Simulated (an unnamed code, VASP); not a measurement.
# Cross-check of SiW20 (S3(111) boundary in bcc W with Si (substitutional)) between VASP and the unnamed code, part 2 of 3

Aim: how closely do two programs agree when they are given the same cell, functional and k mesh? Of the first pair: The structure shown is the start of the unnamed-code relaxation below; VASP solves that cell, so the two are compared at the walk's first step.

VASP 6.6.1 and the unnamed code.

So far: The starting structure; the unnamed code: relaxation, PBE.

## (3) VASP: single point, PBE, start cell, pair 1

Level of this step: PBE; plane waves and PAW (W, Si) (VASP).

The same cell, functional, mesh and smearing now go to VASP, with its own data sets.

Lines of VASP's logs that name or quote its potential files are left out.

The input, INCAR:

```
SYSTEM = SiW20
PREC = Accurate
ENCUT = 520
EDIFF = 1E-06
NELM = 120
ISMEAR = -1
SIGMA = 0.1
LREAL = .FALSE.
ALGO = Normal
GGA = PE
NBANDS = 83
LASPH = .TRUE.
LORBIT = 11
LWAVE = .FALSE.
LCHARG = .FALSE.
ISIF = 2
GGA_COMPAT = .FALSE.
KPAR = 4
```

The input, POSCAR:

```
SiW20
1.0
    4.4757030822      0.0000000000      0.0000000000
   -2.2378515411      3.8760725690      0.0000000000
    0.0000000000      0.0000000000     30.1855803860
W Si
20 1
Direct
    0.0000000000      0.0000000000      0.1656420031
    0.3333333333      0.6666666667      0.1959080768
    0.6666666667      0.3333333333      0.2261741505
    0.0000000000      0.0000000000      0.2564402241
    0.3333333333      0.6666666667      0.2867062978
    0.6666666667      0.3333333333      0.3169723715
    0.0000000000      0.0000000000      0.3472384452
    0.3333333333      0.6666666667      0.3775045189
    0.6666666667      0.3333333333      0.4077706257
    0.3333333333      0.6666666667      0.4985688467
    0.0000000000      0.0000000000      0.5288349204
    0.6666666667      0.3333333333      0.5591009941
    0.3333333333      0.6666666667      0.5893670677
    0.0000000000      0.0000000000      0.6196331414
    0.6666666667      0.3333333333      0.6498992151
    0.3333333333      0.6666666667      0.6801652888
    0.0000000000      0.0000000000      0.7104313625
    0.6666666667      0.3333333333      0.7406974361
    0.3333333333      0.6666666667      0.7709635098
    0.0000000000      0.0000000000      0.8012295835
    0.0000000000      0.0000000000      0.4380366993
```

The input, KPOINTS:

```
Automatic mesh
0
Gamma
6 6 1
0 0 0
```

The projector-augmented-wave data sets are W and Si (PBE family, release 64).

The run is started by

```console
> mpirun -np 4 vasp_std
```

Numbers of over 12 decimals in the logs are rounded to 6 here.

Output:

```text
[banner, memory and clock lines left out]
running    4 mpi-ranks, on    1 nodes
 distrk:  each k-point on    1 cores,    4 groups
 distr:  one band on    1 cores,    1 groups

 POSCAR found type information on POSCAR W Si
 POSCAR found :  2 types and      21 ions
|                                                                             |
|               ----> ADVICE to this user running VASP <----                  |
|                                                                             |
|     You have a (more or less) 'large supercell' and for larger cells it     |
|     might be more efficient to use real-space projection operators.         |
|     Therefore, try LREAL= Auto in the INCAR file.                           |
|     Mind: For very accurate calculation, you might also keep the            |
|     reciprocal projection scheme (i.e. LREAL=.FALSE.).                      |
|                                                                             |

 LDA part: xc-table for (Slater+PW92), standard interpolation
 POSCAR, INCAR and KPOINTS ok, starting setup
 FFT: planning ... GRIDC
 FFT: planning ... GRID_SOFT
 FFT: planning ... GRID
 WAVECAR not read
 entering main loop
       N       E                     dE             d eps       ncg     rms          rms(c)
DAV:   1     0.526122927181E+03    0.52612E+03   -0.50734E+04  1162   0.127E+03
DAV:   3    -0.266184223267E+03   -0.78484E+02   -0.75022E+02  1708   0.796E+01
DAV:   4    -0.270775897692E+03   -0.45917E+01   -0.44960E+01  1740   0.177E+01
DAV:   5    -0.270993264307E+03   -0.21737E+00   -0.21526E+00  1868   0.368E+00    0.826E+01
DAV:   6    -0.284547215594E+03   -0.13554E+02   -0.12001E+02  2020   0.308E+01    0.479E+01
DAV:   7    -0.932853637132E+03   -0.64831E+03   -0.72050E+03  2225   0.198E+02    0.969E+01
DAV:   8    -0.538924252587E+03    0.39393E+03   -0.26288E+03  1924   0.124E+02    0.627E+01
DAV:   9    -0.443933400788E+03    0.94991E+02   -0.28493E+03  2252   0.117E+02    0.552E+01
DAV:  10    -0.267367291238E+03    0.17657E+03   -0.11731E+03  1985   0.884E+01    0.285E+01
DAV:  11    -0.264063686849E+03    0.33036E+01   -0.33896E+02  1908   0.542E+01    0.177E+01
DAV:  12    -0.260094585547E+03    0.39691E+01   -0.64368E+01  1812   0.210E+01    0.128E+01
DAV:  13    -0.258579091807E+03    0.15155E+01   -0.16353E+01  1708   0.111E+01    0.108E+01
DAV:  14    -0.257518868248E+03    0.10602E+01   -0.29189E+00  1860   0.481E+00    0.960E+00
DAV:  15    -0.257154955129E+03    0.36391E+00   -0.26407E-01  1740   0.147E+00    0.904E+00
[...]
DAV:  29    -0.254023305543E+03    0.85587E-04   -0.94171E-04  1636   0.602E-02    0.102E-01
DAV:  30    -0.254023408100E+03   -0.10256E-03   -0.14663E-04  1716   0.345E-02    0.591E-02
DAV:  31    -0.254023456222E+03   -0.48122E-04   -0.56084E-05  1780   0.192E-02    0.495E-02
DAV:  32    -0.254023555978E+03   -0.99755E-04   -0.95907E-05  1564   0.224E-02    0.284E-02
DAV:  33    -0.254023571294E+03   -0.15317E-04   -0.38494E-05  1676   0.158E-02    0.169E-02
DAV:  34    -0.254023575869E+03   -0.45749E-05   -0.58235E-06  1388   0.669E-03    0.113E-02
DAV:  35    -0.254023579099E+03   -0.32302E-05   -0.39503E-06  1260   0.473E-03    0.650E-03
DAV:  36    -0.254023578769E+03    0.33071E-06   -0.13351E-06   980   0.341E-03
   1 F= -.25402358E+03 E0= -.25377310E+03  d E =-.500953E+00
```

OUTCAR, selected parts (step 3):

```text
ion  position               nearest neighbor table
   1  0.000  0.000  0.166-   4 2.74   2 2.74   2 2.74   2 2.74   3 3.16   3 3.16   3 3.16
   2  0.333  0.667  0.196-   5 2.74   3 2.74   1 2.74   3 2.74   1 2.74   1 2.74   3 2.74   4 3.16
                             4 3.16   4 3.16
   3  0.667  0.333  0.226-   6 2.74   4 2.74   4 2.74   4 2.74   2 2.74   2 2.74   2 2.74   5 3.16
                             5 3.16   5 3.16   1 3.16   1 3.16   1 3.16
   4  0.000  0.000  0.256-   1 2.74   7 2.74   3 2.74   3 2.74   3 2.74   5 2.74   5 2.74   5 2.74
                             2 3.16   2 3.16   2 3.16   6 3.16   6 3.16   6 3.16
   5  0.333  0.667  0.287-   2 2.74   8 2.74   6 2.74   4 2.74   6 2.74   4 2.74   4 2.74   6 2.74
                             3 3.16   3 3.16   3 3.16   7 3.16   7 3.16   7 3.16
   6  0.667  0.333  0.317-   3 2.74   5 2.74   7 2.74   5 2.74   7 2.74   7 2.74   5 2.74   9 2.74
                             8 3.16   4 3.16   8 3.16   4 3.16   4 3.16   8 3.16
   7  0.000  0.000  0.347-   4 2.74   6 2.74   8 2.74   6 2.74   8 2.74   6 2.74   8 2.74  21 2.74
                             5 3.16   5 3.16   5 3.16   9 3.16   9 3.16   9 3.16
   8  0.333  0.667  0.378-   5 2.74   7 2.74   7 2.74   7 2.74   9 2.74   9 2.74   9 2.74   6 3.16
                             6 3.16   6 3.16  21 3.16  21 3.16  21 3.16
   9  0.667  0.333  0.408-  21 2.74  21 2.74  21 2.74   8 2.74   8 2.74   8 2.74   6 2.74   7 3.16
                             7 3.16   7 3.16
  10  0.333  0.667  0.499-  13 2.74  11 2.74  11 2.74  11 2.74  12 3.16  21 3.16  12 3.16  21 3.16
                            21 3.16  12 3.16
  11  0.000  0.000  0.529-  14 2.74  21 2.74  10 2.74  12 2.74  12 2.74  10 2.74  12 2.74  10 2.74
                            13 3.16  13 3.16  13 3.16
  12  0.667  0.333  0.559-  15 2.74  13 2.74  13 2.74  13 2.74  11 2.74  11 2.74  11 2.74  14 3.16
                            14 3.16  14 3.16  10 3.16  10 3.16  10 3.16
  13  0.333  0.667  0.589-  10 2.74  16 2.74  12 2.74  12 2.74  12 2.74  14 2.74  14 2.74  14 2.74
                            11 3.16  11 3.16  11 3.16  15 3.16  15 3.16  15 3.16
  14  0.000  0.000  0.620-  11 2.74  17 2.74  15 2.74  13 2.74  15 2.74  13 2.74  15 2.74  13 2.74
                            12 3.16  12 3.16  12 3.16  16 3.16  16 3.16  16 3.16
  15  0.667  0.333  0.650-  12 2.74  18 2.74  14 2.74  16 2.74  16 2.74  14 2.74  14 2.74  16 2.74
                            13 3.16  17 3.16  13 3.16  17 3.16  17 3.16  13 3.16
  16  0.333  0.667  0.680-  19 2.74  13 2.74  15 2.74  17 2.74  15 2.74  17 2.74  17 2.74  15 2.74
                            18 3.16  18 3.16  18 3.16  14 3.16  14 3.16  14 3.16
  17  0.000  0.000  0.710-  20 2.74  14 2.74  18 2.74  18 2.74  18 2.74  16 2.74  16 2.74  16 2.74
                            19 3.16  19 3.16  19 3.16  15 3.16  15 3.16  15 3.16
  18  0.667  0.333  0.741-  15 2.74  17 2.74  17 2.74  17 2.74  19 2.74  19 2.74  19 2.74  16 3.16
                            16 3.16  16 3.16  20 3.16  20 3.16  20 3.16
  19  0.333  0.667  0.771-  16 2.74  18 2.74  20 2.74  18 2.74  20 2.74  20 2.74  18 2.74  17 3.16
                            17 3.16  17 3.16
  20  0.000  0.000  0.801-  17 2.74  19 2.74  19 2.74  19 2.74  18 3.16  18 3.16  18 3.16
  21  0.000  0.000  0.438-  11 2.74   9 2.74   9 2.74   9 2.74   7 2.74  10 3.16  10 3.16  10 3.16
                             8 3.16   8 3.16   8 3.16

  LATTYP: Found a hexagonal cell.
 ALAT       =     4.4757030822
 C/A-ratio  =     6.7443214690

 Subroutine GETGRP returns: Found  6 space group operations
 (whereof  6 operations were pure point group operations)

The static configuration has the point symmetry C_3v.

 Found      7 irreducible k-points:

   k-points           NKPTS =      7   k-points in BZ     NKDIM =      7   number of bands    NBANDS=     83

   dimension x,y,z NGX =    36 NGY =   36 NGZ =  240
   dimension x,y,z NGXF=    72 NGYF=   72 NGZF=  480

   ENCUT  =  520.0 eV  38.22 Ry    6.18 a.u.   8.32  8.32 56.13*2*pi/ulx,y,z

   NELECT =     124.0000    total number of electrons

 k-points in reciprocal lattice and weights: Automatic mesh
   0.00000000  0.00000000  0.00000000       0.028
   0.16666667  0.00000000  0.00000000       0.167
   0.33333333  0.00000000  0.00000000       0.167
   0.50000000  0.00000000  0.00000000       0.083
   0.16666667  0.16666667  0.00000000       0.167
   0.33333333  0.16666667  0.00000000       0.333
   0.33333333  0.33333333  0.00000000       0.056

 average (electrostatic) potential at core
       1 -42.1546       2 -41.9093       3 -42.2765       4 -42.1285       5 -42.2634
       6 -42.1589       7 -42.1944       8 -42.3331       9 -42.0490      10 -42.2413
      11 -41.9995      12 -42.2070      13 -42.0998      14 -42.1268      15 -42.0366
      16 -42.1964      17 -42.1032      18 -42.2376      19 -41.8929      20 -42.1202
      21 -86.1482

 E-fermi :   3.5506

 k-point     1 :       0.0000    0.0000    0.0000
  band No.  band energies     occupation
    ...
     58       2.7006      1.99959
     59       2.7539      1.99931
     60       2.8794      1.99757
     61       3.5146      1.17823
     62       3.6328      0.61050
     63       3.8877      0.06639
     64       3.9569      0.03379
     65       3.9569      0.03379
     66       4.7290      0.00002
     67       4.7459      0.00001
    ...

 k-point     2 :       0.1667    0.0000    0.0000
  band No.  band energies     occupation
    ...
     58       2.8906      1.99728
     59       2.9117      1.99665
     60       3.0226      1.98987
     61       3.4384      1.50853
     62       3.4404      1.50113
     63       3.6792      0.43298
     64       3.7830      0.17822
     65       4.0390      0.01501
     66       4.6511      0.00003
     67       4.7119      0.00002
    ...

 k-point     3 :       0.3333    0.0000    0.0000
  band No.  band energies     occupation
    ...
     58       3.0625      1.98494
     59       3.1405      1.96741
     60       3.2093      1.93621
     61       3.3593      1.74261
     62       3.6043      0.73777
     63       3.7066      0.34732
     64       3.7136      0.32766
     65       3.8254      0.12032
     66       3.9318      0.04325
     67       4.0656      0.01153
    ...

  Total      -22.3703072    -22.3703072    -25.8998305     -0.0000000      0.0000000      0.0000000
  in kB      -68.4431254    -68.4431254    -79.2418865     -0.0000000      0.0000000      0.0000000
  external PRESSURE =     -72.0427124 kB  Pullay stress =       0.0000000 kB

  energy-cutoff  :      520.00
  volume of cell :      523.66
      direct lattice vectors                 reciprocal lattice vectors
     4.475703082  0.000000000  0.000000000     0.223428584  0.128996553  0.000000000
    -2.237851541  3.876072569  0.000000000     0.000000000  0.257993106  0.000000000
     0.000000000  0.000000000 30.185580386     0.000000000  0.000000000  0.033128401

 POSITION                                       TOTAL-FORCE (eV/Angst)
 -----------------------------------------------------------------------------------
      0.00000      0.00000      5.00000         0.000000      0.000000      2.518800
     -0.00000      2.58405      5.91360         0.000000     -0.000000     -0.049332
      2.23785      1.29202      6.82720        -0.000000      0.000000     -1.310608
      0.00000      0.00000      7.74080        -0.000000      0.000000     -1.116603
     -0.00000      2.58405      8.65440        -0.000000      0.000000     -0.322578
      2.23785      1.29202      9.56800         0.000000      0.000000      0.910311
      0.00000      0.00000     10.48159        -0.000000     -0.000000      0.163201
     -0.00000      2.58405     11.39519        -0.000000      0.000000      1.935798
      2.23785      1.29202     12.30879        -0.000000     -0.000000      0.150882
     -0.00000      2.58405     15.04959         0.000000      0.000000     -0.793457
      0.00000      0.00000     15.96319         0.000000     -0.000000     -0.830422
      2.23785      1.29202     16.87679        -0.000000      0.000000     -0.528601
     -0.00000      2.58405     17.79039         0.000000     -0.000000     -0.949805
      0.00000      0.00000     18.70399         0.000000      0.000000     -0.012658
      2.23785      1.29202     19.61759        -0.000000      0.000000     -0.193706
     -0.00000      2.58405     20.53118        -0.000000     -0.000000      0.379268
      0.00000      0.00000     21.44478         0.000000      0.000000      1.142561
      2.23785      1.29202     22.35838         0.000000      0.000000      1.386171
     -0.00000      2.58405     23.27198         0.000000      0.000000      0.029344
      0.00000      0.00000     24.18558        -0.000000      0.000000     -2.529715
      0.00000      0.00000     13.22239         0.000000     -0.000000      0.021150
 -----------------------------------------------------------------------------------
    total drift:                               -0.000000      0.000000      0.000934

  FREE ENERGIE OF THE ION-ELECTRON SYSTEM (eV)
  ---------------------------------------------------
  free  energy   TOTEN  =      -254.0235787685 eV

  energy  without entropy=     -253.5226261286  energy(sigma->0) =     -253.77310245

 total charge
# of ion       s       p       d       tot
------------------------------------------
    1        0.644   0.329   3.984   4.957
    2        0.698   0.604   4.081   5.383
    3        0.662   0.636   4.076   5.374
    4        0.672   0.707   4.169   5.549
    5        0.680   0.725   4.143   5.548
    6        0.668   0.712   4.171   5.551
    7        0.653   0.671   4.163   5.486
    8        0.660   0.618   4.091   5.368
    9        0.601   0.522   4.103   5.226
   10        0.601   0.430   3.952   4.983
   11        0.676   0.656   4.115   5.447
   12        0.662   0.646   4.077   5.384
   13        0.671   0.703   4.169   5.543
   14        0.680   0.726   4.155   5.560
   15        0.674   0.724   4.176   5.575
   16        0.681   0.722   4.146   5.550
   17        0.674   0.701   4.169   5.544
   18        0.662   0.637   4.076   5.374
   19        0.697   0.605   4.079   5.381
   20        0.644   0.329   3.986   4.959
   21        0.728   0.798   0.000   1.526
--------------------------------------------------
tot         13.986  13.203  82.080 109.268

[... 3 further parts left out ...]
```

The data set W keeps the semicore shell frozen, which is cheaper and a little less accurate.

## (4) Comparison

Known differences besides the potentials themselves: the data sets hold 284 valence electrons in the unnamed code (on its PAW soft_1 files) and 124 in VASP; the cutoff is 420 eV in the unnamed code and 520 eV in VASP. Total energies have different zeros and are not compared.

Forces on 8 of the 21 atoms, those with the largest forces and the largest differences (eV/Å; atoms numbered as in POSCAR):

```
atom       unnamed x, y, z          VASP x, y, z
  W1   0.000, 0.000, 2.288   0.000, 0.000, 2.519
  W3  0.000, 0.000, -1.405  0.000, 0.000, -1.311
  W4  0.000, 0.000, -1.091  0.000, 0.000, -1.117
  W8   0.000, 0.000, 2.030   0.000, 0.000, 1.936
 W10  0.000, 0.000, -0.993  0.000, 0.000, -0.793
 W17   0.000, 0.000, 1.106   0.000, 0.000, 1.143
 W18   0.000, 0.000, 1.477   0.000, 0.000, 1.386
 W20  0.000, 0.000, -2.300  0.000, 0.000, -2.530
```

The forces differ by 64 meV/Å r.m.s., which is 9.8 % of the r.m.s. force of 0.647 eV/Å (both taken over all components).

## (5) What the set-up changes

Further runs change the set-up of one program: the unnamed code's method, potentials or start, or VASP's data sets, cutoff or form of LDA. The table gives that difference for each run.

```
                                                       run  r.m.s. force difference (meV/Å)
                                                  as above                               64
VASP with the data sets W_sv and Si and a cutoff of 400 eV                              8.8
```

## (6) the unnamed code: relaxation, PBE

This run makes the geometry at which the two programs are then compared.

The structure compared here is the end of the unnamed-code relaxation.

This is the run of step 2 again, met here at its other cell.

(Part 2 of 3 ends here.)

[Lines on the potential files, build, host, timing and source positions are cut from VASP's logs without a mark.]

[Logs are printed without paths, hosts, clocks, repeated set-up lines and the standing remarks that a program may print on its own settings, such as how far it seeks lower states.]

[Hosts, paths, dates, database ids (printed as entryN), source tags and the programs' standing remarks are cut or masked in the printed files.]

[VASP runs that did not converge can be left out without a line of their own.]
